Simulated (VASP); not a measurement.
Consider the following.

```yaml
crystal:
  lattice:
    - [5.92404, 0.00000, 0.00000]
    - [-2.96202, 5.13037, 0.00000]
    - [0.00000, 0.00000, 29.26063]
  atoms:
    - { symbol: Na, position: [0.33333, 0.66667, 0.27401] }
    - { symbol: Na, position: [0.00000, 0.00000, 0.31495] }
    - { symbol: Na, position: [0.66667, 0.33333, 0.35238] }
    - { symbol: Na, position: [0.33333, 0.66667, 0.39603] }
    - { symbol: Na, position: [0.00000, 0.00000, 0.43776] }
    - { symbol: Na, position: [0.66667, 0.33333, 0.47927] }
    - { symbol: Na, position: [0.33333, 0.66667, 0.52073] }
    - { symbol: Na, position: [0.00000, 0.00000, 0.56224] }
    - { symbol: Na, position: [0.66667, 0.33333, 0.60397] }
    - { symbol: Na, position: [0.33333, 0.66667, 0.64762] }
    - { symbol: Na, position: [0.00000, 0.00000, 0.68505] }
    - { symbol: Na, position: [0.66667, 0.33333, 0.72599] }
```

Level of theory: PBE GGA, VASP's PBE PAW potentials (set 64) (plane waves; VASP 6.6.1). Run with PREC = Normal, 400 eV cut-off, 6×6×1 Γ-centred mesh, first-order Methfessel-Paxton smearing of 0.10 eV, potentials Na_pv.

### Question
Estimate the energy per atom (σ→0), band gap (on the k-mesh) with the smallest direct gap where there is one.

### Answer

```yaml
band gap (on the k-mesh): none (metal, semimetal or under 0.01 eV)
energy per atom (σ→0): -1.227 eV/atom
```

The absolute energy has meaning only against runs of the same code, potentials and settings.

The cell is a thin slab with vacuum, built from Na (bcc): (111) face.
